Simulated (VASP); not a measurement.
Method: HSE06 screened hybrid, VASP's PBE PAW potentials (set 64) (plane waves; VASP 6.6.1).

Input for VASP

INCAR:
```
# general
SYSTEM  =Zn atom
PREC    =Normal
ENCUT   =520   # plane-wave cut-off (eV)
LREAL   =.FALSE.
LASPH   =.TRUE.
ISYM    =0

# electronic loop
EDIFF   =1E-6
NELM    =200   # most electronic steps
ALGO    =All
LMAXMIX =4

# smearing
ISMEAR  =0   # Gaussian
SIGMA   =0.01   # width (eV)

# functional
GGA     =PE
LHFCALC =.TRUE.
AEXX    =0.25
HFSCREEN=0.2   # 1/Angstrom
PRECFOCK=Fast

# spin
ISPIN   =2
MAGMOM  =0
NUPDOWN =0

# output
LWAVE   =.FALSE.
LCHARG  =.FALSE.
LORBIT  =10
```

POSCAR:
```
Zn atom
12.0
  1.0000000000   0.0000000000   0.0000000000
  0.0000000000   1.0416666667   0.0000000000
  0.0000000000   0.0000000000   1.0833333333
Zn
1
Cart
  0.0000000000   0.0000000000   0.0000000000
```

KPOINTS:
```
Automatic mesh
0
Gamma
1 1 1
0 0 0
```

POTCAR, in this order: Zn (PBE.64 set). Program: vasp_gam. Read from the step before: WAVECAR.

The resulting files:

### OSZICAR
```
       N       E                     dE             d eps       ncg     rms           ort
SDA:   1    -0.356210994553E-01   -0.35621E-01    0.00000E+00    10   0.387E+00   0.000E+00
CGA:   2    -0.804832288629E-01   -0.44862E-01   -0.45395E-01    10   0.421E-01  -0.130E-02
CGA:   3    -0.936987719874E-01   -0.13216E-01   -0.13189E-01    10   0.299E-02   0.219E-03
CGA:   4    -0.946607558735E-01   -0.96198E-03   -0.96162E-03    10   0.324E-03   0.258E-05
CGA:   5    -0.947499003780E-01   -0.89145E-04   -0.89207E-04    10   0.748E-04  -0.116E-05
CGA:   6    -0.947664771506E-01   -0.16577E-04   -0.16577E-04    10   0.264E-04  -0.838E-06
CGA:   7    -0.947718995239E-01   -0.54224E-05   -0.54271E-05    10   0.830E-05   0.323E-06
CGA:   8    -0.947748718986E-01   -0.29724E-05   -0.29620E-05    10   0.225E-05   0.785E-07
CGA:   9    -0.947756141134E-01   -0.74221E-06   -0.72977E-06    10   0.461E-06   0.144E-06
   1 F= -.94775614E-01 E0= -.94775614E-01  d E =-.506513E-19  mag=    -0.0000
```

**OUTCAR**
```
------------------------ aborting loop because EDIFF is reached ----------------------------------------
  volume of cell :     1950.00
      direct lattice vectors                 reciprocal lattice vectors
    12.000000000  0.000000000  0.000000000     0.083333333  0.000000000  0.000000000
     0.000000000 12.500000000  0.000000000     0.000000000  0.080000000  0.000000000
     0.000000000  0.000000000 13.000000000     0.000000000  0.000000000  0.076923077
 POSITION                                       TOTAL-FORCE (eV/Angst)
 -----------------------------------------------------------------------------------
      0.00000      0.00000      0.00000         0.000001     -0.000007      0.000001
 -----------------------------------------------------------------------------------
    total drift:                                0.000001     -0.000007      0.000001
  FREE ENERGIE OF THE ION-ELECTRON SYSTEM (eV)
  ---------------------------------------------------
  free  energy   TOTEN  =        -0.0947756141 eV

  energy  without entropy=       -0.0947756141  energy(sigma->0) =       -0.09477561

  exchange ACFDT corr.  =         0.00000000  see jH, gK, PRB 81, 115126

 total charge

# of ion       s       p       d       tot
------------------------------------------
    1        0.864   0.000   9.766  10.630

 magnetization (x)

# of ion       s       p       d       tot
------------------------------------------
    1        0.000  -0.000   0.000   0.000
```
(Selected blocks of OUTCAR.)

The atom is in its closed-shell ground state (3d and 4s filled, no moment).

The cell is a free atom in a box.
